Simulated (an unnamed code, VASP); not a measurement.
# AsP in two plane-wave programs, part 2 of 2

Wanted: the spread between two codes on one cell, functional and k mesh. The cell is taken from a series of runs on this material, whose earlier steps may have relaxed, scaled, displaced or heated it; both programs get it as it stands.

VASP 6.6.1 and the unnamed code.

So far: Set-up; VASP: G0W0 gap, HSE06.

**3. The unnamed code: G0W0 gap, HSE06**

Level of this step: the unnamed code beside VASP: G0W0 on Kohn-Sham DFT, plane waves, HSE06 (unnamed code).

The unnamed code runs on its PAW soft_1 files.

The same cell, functional and mesh now go to the unnamed code, which takes its cutoff from its data sets.

Contents of input.yaml:

```yaml
crystal:
  lattice:
    - [4.3684249849, 0.0, 0.0]
    - [0.0, 3.5070573248, 0.0]
    - [0.0, 0.0, 28.0]
  atoms:
    - { symbol: P, position: [0.0561186001, 0.0, 0.5382768935] }
    - { symbol: As, position: [0.4195760041, 0.5, 0.5427027093] }
    - { symbol: As, position: [0.5804239959, 0.5, 0.4572972907] }
    - { symbol: P, position: [0.9438813999, 0.0, 0.4617231065] }
  periodic: [true, true, false]
kpoints:
  mp_grid: { grid: [4, 4, 1] }
hamiltonian:
  xc: hse06
  pseudopotentials: { kind: paw, paw: { folder: soft_1 } }
scf:
  occupations: { method: fixed }
gw:
  n_empty_bands: 386
  ecut_chi: 54.0
  qp_bands: [v2, c2]
  qp_kpoints: band_edges
  screening: { model: contour_deformation }
```

The run is started by

```console
> dft run input.yaml --threads 4 --pin off --max-ram 17510MiB --backend cpu --events-out ev --progress --plain --runs-dir out
```

Numbers of over 12 decimals in the logs are rounded to 6 here.

What it wrote:

```text
Engine: dft, aarch64-unknown-linux-gnu
Pseudopotentials: kind: paw
Pseudopotential: P, paw, valence charge 5, recommended cutoff 420 eV (normal), soft_1/P.paw
Pseudopotential: As, paw, valence charge 15, recommended cutoff 420 eV (normal), soft_1/As.paw
Functional definition: HSE06
  parameter a = 0.25
  parameter omega = 0.11/bohr
  exchange = pbe_x - a*pbe_x_sr(omega) + a*exact_x_sr(omega)
  correlation = pbe_c
davidson cushion auto → on  (no smearing: the cushion is to keep the highest requested band from converging to the state above it; pin scf.eigensolver.cushion to override)
Crystal: 4 atoms, lattice volume = 428.969 Å³
Basis set: ecut = 420 eV, 8397 PW (Γ)
Bands: 24, of which v1, the nominal top of the filled ones, is band 20 counted from 1 (19 counted from 0)
Symmetry: 4 space group operations
Space group: P2/m (ITA 10), of the structure as read, at distance tolerance 7.5e-5 Å
k-points: 9 of 16
Non-local potential: P, projectors of the file, l = 0: 2, l = 1: 2, l = 2: 1
Non-local potential: As, projectors of the file, l = 0: 2, l = 1: 2, l = 2: 3, l = 3: 1
PAW form: soft (Blöchl's): semilocal exchange-correlation on the pseudo side does not see the compensation charge
PAW frozen core: P, regenerated for the run's functional, and the local potential with it (the file was generated under x = pbe(κ = 0.804, μ = 0.219515), c = pbe(β = 0.066725))
PAW frozen core: As, regenerated for the run's functional, and the local potential with it (the file was generated under x = pbe(κ = 0.804, μ = 0.219515), c = pbe(β = 0.066725))
PAW one-centre angular grid: P, 110 points (default); XC on 64 Gauss nodes
PAW one-centre angular grid: As, 590 points (default); XC on 64 Gauss nodes
Initial density: superposition of atomic densities (neutral atoms: chi_scale 0, normalization atom)
Initial wavefunctions: pseudopotential atomic-orbital guess
Functional: x = pbe(κ = 0.804, μ = 0.219515), c = pbe(β = 0.066725), warm-up for x = pbe(κ = 0.804, μ = 0.219515) + 0.25 (exact − pbe) at short range (hse, ω = 0.207870 Å⁻¹), c = pbe(β = 0.066725); HSE06 as pw.x's `hse` composes it (authors' and Libxc's form: `xc: wpbeh`)
iter 1 solved again at ethr=2.12e-3 eV; its pass at ethr=1.00e-1 eV (dr2=8.48e-1 eV) is discarded
SCF iter   1: F=—  HF=-11223.560901 eV  |F-HF|=—  |Δ(HF+E_count)|=         —  Δρ=1.50e-2  dr2=9.02e-1  ethr=2.12e-3  ⟨swp⟩=5.2  Hψ=1349  notcnv=0
preconditioner: auto → none  [insulator: Δε(μ)=0.916 eV  Ē_g=8.654 eV  n_scr=44 (ndim 8)  ℏωp=8.0 eV  f_vac=0.755]
SCF iter   2: F=—  HF=-11223.405877 eV  |F-HF|=—  |Δ(HF+E_count)|=   1.55e-1  Δρ=7.38e-3  dr2=2.00e-1  ethr=2.12e-3  ⟨swp⟩=3.7  Hψ=548  notcnv=0
SCF iter   3: F=—  HF=-11223.380357 eV  |F-HF|=—  |Δ(HF+E_count)|=   2.55e-2  Δρ=3.15e-3  dr2=4.52e-2  ethr=4.99e-4  ⟨swp⟩=3.2  Hψ=552  notcnv=0
iter 4 solved again at ethr=8.28e-7 eV; its pass at ethr=1.13e-4 eV (dr2=3.31e-4 eV) is discarded
SCF iter   4: F=—  HF=-11223.372176 eV  |F-HF|=—  |Δ(HF+E_count)|=   8.18e-3  Δρ=4.82e-4  dr2=4.48e-4  ethr=8.28e-7  ⟨swp⟩=5.1  Hψ=1452  notcnv=0  defer=1
eigensolver tolerance schedule calibrated: the retry pair's looser diagonalisation under-reported the residual by θ = 0.26 (0.12/decade); ethr = c·dr2/N_el runs at the constant in force after the calibration composes with the one it found (an armed cap, an earlier calibration), c = 6.7e-2
SCF iter   5: F=-11223.372116 eV  HF=-11223.372129 eV  |F-HF|=1.24e-5  |Δ(HF+E_count)|=   4.75e-5  Δρ=1.23e-4  dr2=3.86e-5  ethr=7.49e-7  ⟨swp⟩=3.4  Hψ=663  notcnv=0
SCF 1 stopped early in 5 iterations: F = -11223.372116 eV  dr2 = 3.86e-5
  greatest PAW one-centre occupation: 0.999 electrons in one spin orbital (limit 2), on the As atom at site 2 (counted from 0), in its partial waves of l = 2
Initial density: handed on by an earlier stage of this run
Initial wavefunctions: those handed on with the density
Functional: x = pbe(κ = 0.804, μ = 0.219515) + 0.25 (exact − pbe) at short range (hse, ω = 0.207870 Å⁻¹), c = pbe(β = 0.066725); HSE06 as pw.x's `hse` composes it (authors' and Libxc's form: `xc: wpbeh`)
Exchange kernel: α = 0.2500, screened, ω = 0.2079 Å⁻¹, Wigner–Seitz truncation, v(0) = 1034.9371 eV·Å³, q-mesh 4×4×1, nearest image of the exchange supercell L = 14.03 Å, pair-density grid 20×15×120, without the augmentation charges, whose exchange is taken in its separable form by FFT convolution over the k-point mesh (sized by the pseudopotential files, 30×24×192 at the most), smooth part of the exact exchange by density-matrix convolution
Frozen-core exchange: fock
SCF iter   1: F=—  HF=-11226.493082 eV  |F-HF|=—  |Δ(HF+E_count)|=         —  Δρ=2.37e-3  dr2=1.51e-2  ethr=9.65e-7  ⟨swp⟩=10.2  Hψ=1329  notcnv=0
preconditioner: auto → none  [insulator: Δε(μ)=1.279 eV  Ē_g=9.880 eV  n_scr=44 (ndim 8)  ℏωp=8.0 eV  f_vac=0.767]
SCF iter   2: F=—  HF=-11226.477440 eV  |F-HF|=—  |Δ(HF+E_count)|=   1.56e-2  Δρ=9.12e-4  dr2=3.30e-3  ethr=9.65e-7  ⟨swp⟩=4.9  Hψ=927  notcnv=0
SCF iter   3: F=—  HF=-11226.476690 eV  |F-HF|=—  |Δ(HF+E_count)|=   7.50e-4  Δρ=2.02e-4  dr2=1.47e-3  ethr=9.65e-7  ⟨swp⟩=4.0  Hψ=726  notcnv=0
SCF iter   4: F=—  HF=-11226.489963 eV  |F-HF|=—  |Δ(HF+E_count)|=   1.33e-2  Δρ=3.61e-4  dr2=3.91e-4  ethr=1.93e-7  ⟨swp⟩=5.8  Hψ=1004  notcnv=0  defer=1
[...]
SCF iter   3: F=—  HF=-11226.490676 eV  |F-HF|=—  |Δ(HF+E_count)|=   1.52e-6  Δρ=4.64e-6  dr2=1.31e-7  ethr=5.45e-10  ⟨swp⟩=4.9  Hψ=752  notcnv=0  defer=1
iter 4 solved again at ethr=5.85e-12 eV; its pass at ethr=2.32e-10 eV (dr2=2.34e-9 eV) is discarded
SCF iter   4: F=-11226.490676 eV  HF=-11226.490676 eV  |F-HF|=7.19e-9  |Δ(HF+E_count)|=   2.49e-8  Δρ=1.19e-6  dr2=1.20e-8  ethr=5.85e-12  ⟨swp⟩=4.2  Hψ=1261  notcnv=0  defer=1
SCF 3 converged in 4 iterations: F = -11226.490676 eV  dr2 = 1.20e-8
hybrid outer 2: dexx = +2.184e-6 eV, tail = 9.94e-8 eV, Δε = 3.01e-3 eV (about 1.56e-4 eV left of the loop's levels)
NSCF: frozen V_eff on 9 k-points
Exchange-term sweep: 0 of 9 (spin, k) points
Exchange-term sweep: 1 of 9 (spin, k) points
Exchange-term sweep: 2 of 9 (spin, k) points
Exchange-term sweep: 3 of 9 (spin, k) points
Exchange-term sweep: 4 of 9 (spin, k) points
Exchange-term sweep: 5 of 9 (spin, k) points
Exchange-term sweep: 6 of 9 (spin, k) points
Exchange-term sweep: 7 of 9 (spin, k) points
Exchange-term sweep: 8 of 9 (spin, k) points
Exchange-term sweep: 9 of 9 (spin, k) points
G₀W₀ screening: q 1/9
[... further progress lines ...]
hybrid SCF converged: 2 outer / 11 inner (+5 warm-up), last move |dexx| = 2.18e-6 eV, tail = 9.94e-8 eV
Stability not checked: this state was not tested for a lower state beside it, because the functional holds exact exchange (a hybrid, or Hartree-Fock), whose exchange loop this test does not read (fock_operator; see scf.lower_state_search)
Free energy (F): -11226.490676 eV
Frozen-core exchange: fock
Harris-Foulkes:  -11226.490677 eV  (|F-HF|=7.19e-9)
Internal energy: -11226.490676 eV  (E = F + TS)
E sigma→0 (E₀):  -11226.490676 eV
Fermi energy:    -5.062003 eV
--- Per-component energies (eV) ---
  E_band       = -1118.493665
  E_kinetic    = 327.807238
  E_local      = -57030.235796  (includes V_loc(G=0)·N_el)
  E_nonlocal   = -724.903460
  E_hartree    = 28455.673264
  E_xc         = -231.074865
  E_vxc        = -216.293121  (∫ρ·V_xc dr)
  E_exx        = -138.053196  (= α·E_x^exact, valence–valence)
  E_paw        = -5058.533567  (= ΣΔE_a)
  E_vpaw       = -110.111974  (= ΣTr[D̂ρ^β])
  E_aug_tail   = -0.000013  (compensation charges beyond the density's cutoff)
  E_ewald      = 23174.501495
  E_core_change = -1.671777  (= ΣΔE_core)
  E_smearing   = -0.000000  (= −TS)
  E_closure    = -0.000000  (closes the sum)
  Σ components = -11226.490676   (vs F -11226.490676, Δ=3.64e-12)
--- Band table (eV; the first three rows and the last of 9) ---
  k-point 0: bands = [... 16 lower, -8.6567, -7.0564, -6.6258, -5.0620, -3.7334]
  k-point 1: bands = [... 16 lower, -9.1678, -7.5440, -6.7701, -5.7132, -3.0312]
  k-point 2: bands = [... 16 lower, -7.9790, -7.4669, -7.4367, -6.7692, -3.0424]
  k-point 8: bands = [... 16 lower, -10.1324, -9.6848, -6.9097, -6.6090, -1.9326]
  the weakly bound empty levels are not read free of the cell's end (exact_exchange)
  guard bands above this table: 3 of the run's 24 bands. The solve was not asked for them (output.publish_guard_bands: true or output.eigenvalues: true publishes all)
--- G₀W₀: contour deformation, 6 samples at zero and on the imaginary axis and 1 off it, 16 q-points, 386 empty bands' worth ---
  eigenvalues of the whole cell's RPA ε∞ on this k-mesh (on a slab, of 1 + 4πα/V) = 1.1606, 2.9669, 3.2833; static W/v taken at q = 0 is 0.530013
  gw.qp_kpoints: band_edges: 6 of 9 stored k-points solved, in 1 pass; an edge of the gap read off the rows below is read off those points alone
    valence top: of the k-points left out ik 4 came nearest to being solved in a further pass, in band 20 (counted from 1, as in the quasiparticle table): it holds the edge there only if its correction is more favourable than any solved in that band by at least 0.984 eV; those differ by 0.028 eV
    conduction bottom: of the k-points left out ik 4 came nearest to being solved in a further pass, in band 21 (counted from 1, as in the quasiparticle table): it holds the edge there only if its correction is more favourable than any solved in that band by at least 1.276 eV; those differ by 0.173 eV
    ik  band        ε_KS         Σx   Σc(E_QP)       V_xc       Z   E_QP_lin       E_QP  E_QP is
     0    19     -6.6258   -16.6638     1.5548   -15.1336  0.7454    -6.6012    -6.6012  root
     0    20     -5.0620   -15.8236     1.2049   -14.5802  0.7503    -5.1005    -5.1005  root
     0    21     -3.7334    -7.2042    -2.8803   -10.4391  0.7679    -3.3744    -3.3789  root
     0    22     -2.5799    -7.3077    -3.6983   -11.4071  0.7581    -2.1722    -2.1788  root
     1    19     -6.7701   -15.3314     1.6478   -13.6088  0.7357    -6.8451    -6.8449  root
     1    20     -5.7132   -15.7221     1.3443   -14.3416  0.7442    -5.7494    -5.7493  root
     1    21     -3.0312    -7.1780    -3.0710   -10.6069  0.7643    -2.6683    -2.6732  root
     1    22     -3.0052    -8.6778    -3.2446   -12.3990  0.7583    -2.5193    -2.5287  root
     2    19     -7.4367   -15.3125     1.6733   -13.5896  0.7237    -7.4864    -7.4863  root
     2    20     -6.7692   -15.2379     1.5906   -13.5884  0.7302    -6.8281    -6.8279  root
     2    21     -3.0424    -8.1417    -3.3363   -11.9293  0.7601    -2.5830    -2.5912  root
     2    22     -2.9130    -8.3952    -3.2677   -12.0934  0.7607    -2.4750    -2.4825  root
     3    19     -6.5008   -15.3720     1.4943   -13.8282  0.7379    -6.5505    -6.5503  root
     3    20     -5.3358   -15.4734     1.0161   -14.4166  0.7505    -5.3766    -5.3765  root
     3    21     -2.8846    -7.4669    -3.0708   -10.9238  0.7635    -2.4924    -2.4985  root
     3    22     -2.5167    -9.0442    -3.4734   -13.0308  0.7539    -1.9920    -2.0036  root
     5    19     -6.7456   -15.4181     1.5868   -13.7496  0.7361    -6.8274    -6.8272  root
     5    20     -6.7322   -15.4030     1.7747   -13.5745  0.7281    -6.7862    -6.7861  root
     5    21     -2.2945    -8.2189    -3.4295   -12.0778  0.7552    -1.8574    -1.8651  root
     5    22     -2.0951    -8.2681    -3.4050   -12.1127  0.7548    -1.6472    -1.6556  root
     6    19     -5.8298   -15.6672     0.9495   -14.7266  0.7500    -5.8209    -5.8209  root
     6    20     -5.3333   -14.7626     0.7331   -13.9649  0.7549    -5.3980    -5.3978  root
     6    21     -2.7733    -9.7738    -3.1681   -13.4695  0.7532    -2.2337    -2.2457  root
     6    22     -2.2703    -9.8468    -3.2456   -13.6271  0.7518    -1.7228    -1.7357  root
```

It took 10 min on 4 threads of Arm Neoverse V1, shared host; peak memory 6.5 GiB.

The column dr2 measures how far the density is from self-consistency, as an energy; F and HF (Harris–Foulkes) agree once it is small.

**4. Side by side**

Known differences besides the potentials themselves: exact exchange at q = 0 is treated differently, which shows on coarse meshes; VASP keeps PBE cores, the unnamed code makes them for the functional; fixed occupations in the unnamed code, narrow Gaussian smearing in VASP; the unnamed code cuts the interaction across the vacuum, VASP repeats the sheet without a dipole correction; the data sets hold 40 valence electrons in the unnamed code (on its PAW soft_1 files) and 20 in VASP; the cutoff is 420 eV in the unnamed code and 300 eV in VASP; the unnamed code integrates over frequency by contour deformation, VASP on a grid of NOMEGA points; the unnamed code's G0W0 levels solve the quasiparticle equation, VASP's are linearised. Total energies have different zeros and are not compared.

The two programs side by side:

```
                   quantity  unnamed  VASP  difference
  G0W0 gap on the mesh (eV)    1.72  2.08       -0.36
Kohn-Sham gap under it (eV)    1.33  1.34       -0.02
```

Where the cell holds vacuum, a pressure given here is an average over it and none of the material.

**5. Summary of results**

| Property | Result |
| --- | --- |
| difference in G0W0 gap on the mesh (G0W0 gap, HSE06) | -0.36 eV |

What this shows: The difference in G0W0 gap on the mesh is -0.36 eV (G0W0 gap, HSE06). The data sets hold unlike numbers of valence electrons (40 in the unnamed code and 20 in VASP), so part of the differences may come from the potentials. What causes the difference of the G0W0 gap, HSE06 pair stays open here. Such differences can come from data sets, numerical settings and the points named under the comparisons, not from the functional's error against experiment.

[Lines on the potential files, build, host, timing and source positions are cut from VASP's logs without a mark.]

[Logs are printed without paths, hosts, clocks, repeated set-up lines and the standing remarks that a program may print on its own settings, such as how far it seeks lower states.]

[Hosts, paths, dates, database ids (printed as entryN), source tags and the programs' standing remarks are cut or masked in the printed files.]

[VASP runs that did not converge can be left out without a line of their own.]
